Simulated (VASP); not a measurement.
# CuF: single point with r2SCAN

CuF:

```
Cu F
1.0
     2.73846    0.00000    0.00000
     0.00000    2.73846    0.00000
     0.00000    0.00000    2.73846
Cu F
1 1
Cartesian
  0.0000 0.0000 0.0000
  1.3692 1.3692 1.3692
```

The cell was built by a generator and needn't be a form met in nature.

```
Program             : VASP 6.6.1
Task                : single point
Functional          : r2SCAN
Potentials or basis : VASP PAW PBE potentials, release 64 (Cu, F)
Cutoff              : 520 eV
k mesh              : 6 × 6 × 6
Occupations         : fermi-dirac, width 0.02 eV
Spin                : no spin polarisation
```

The pressure is 0.1 GPa and the band gap on the k mesh is none (metal or under the smearing width).

Levels at points of the mesh, in eV from the Fermi level:
```
           k point  band 5  band 6  band 7  band 8  band 9  band 10  band 11  band 12  band 13  band 14
(0.00, 0.00, 0.00)   -1.91   -1.91   -1.49   -0.41   -0.41    -0.41    16.02    16.02    17.98    17.98
(0.50, 0.00, 0.00)   -1.68   -0.45   -0.36   -0.23   -0.23     4.76     5.32    17.53    17.53    18.03
(0.50, 0.50, 0.00)   -1.68   -1.28   -0.80   -0.80   -0.02     5.44     9.25     9.25    15.66    23.44
(0.50, 0.50, 0.50)   -0.10   -0.10   -0.10    0.01    0.01     7.47     7.47     7.47    12.17    19.46
```

It took 11 s on 1 thread of Intel(R) Xeon(R) 6975P-C (Granite Rapids), on a shared host, peak memory 0.13 GiB.

Caveat: the k mesh is coarse (spacing up to 0.38 Å⁻¹), so the values aren't converged; the PAW data sets were made with another functional, which shifts forces and pressure a little; the run has no spin polarisation; semilocal functionals often make such compounds metallic where correlation or magnetic order opens a gap, which also shifts bond lengths. With open d or f shells a metallic result of r2SCAN can be an artefact of self-interaction; +U or a hybrid may open a gap.
